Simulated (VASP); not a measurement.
Here is the system:

```
VI2
1.0
    4.10940     0.00000     0.00000
   -2.05470     3.55885     0.00000
    0.00000     0.00000     6.93327
V I
1 2
Direct
  0.00000   0.00000   0.00000
  0.66667   0.33333   0.77035
  0.33333   0.66667   0.22965
```

The numbers are results of r2SCAN meta-GGA, VASP's PBE PAW potentials (set 64) (plane waves; VASP), not measurements. Run with 400 eV cut-off, 6×6×3 Γ-centred mesh, Gaussian smearing of 0.050 eV, potentials V_sv I.

The run has a spin-polarised start. With one V atom per cell, all V moments are held parallel (ferromagnetic order). Real VI2 orders antiferromagnetically at low temperature, which needs a larger cell.

**Question.** What does the run give for the cell moment, energy per atom (σ→0)?

**Answer.** 
| Quantity | Result |
|---|---|
| cell moment | 3.00 μB |
| energy per atom (σ→0) | -21.942 eV/atom |

**Question.** Give the moment on each site (PAW-sphere projection).

**Answer.** 
| site | moment (μB) |
|---|---|
| V1 | 2.69 |
| I2 | -0.04 |
| I3 | -0.04 |

The absolute energy has meaning only against runs of the same code, potentials and settings.

The structure comes from a computed database's VI2 entry (P-3m1); how it stands against other phases isn't given here. It was relaxed first. The start is the result of an earlier pass.
